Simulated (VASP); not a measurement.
Data:

```
AgCl
1.0
    0.00000     2.77266     2.77266
    2.77266     0.00000     2.77266
    2.77266     2.77266     0.00000
Ag Cl
1 1
Cartesian
  0.05343  -0.02421  -0.00372
  2.71924   2.79688   2.77639
```

Calculation: PBE GGA, VASP's PBE PAW potentials (set 64) (plane waves; VASP). Numerical set-up: 300 eV cut-off, 7×7×7 Γ-centred mesh, Gaussian smearing of 0.010 eV, potentials Ag Cl.

At this cut-off the stress carries a Pulay error, which pulls relaxed volumes low.

Q: Give the stress tensor in GPa (positive for a compressed cell).

A: 
```
 1.74   0.08   0.01
 0.08   1.31  -0.01
 0.01  -0.01   1.20
```
The pressure is its mean diagonal, 1.42 GPa.

The structure comes from a computed database's AgCl entry; how it stands against other phases isn't given here. The cell was not relaxed at this level, atoms are displaced from their ideal sites.
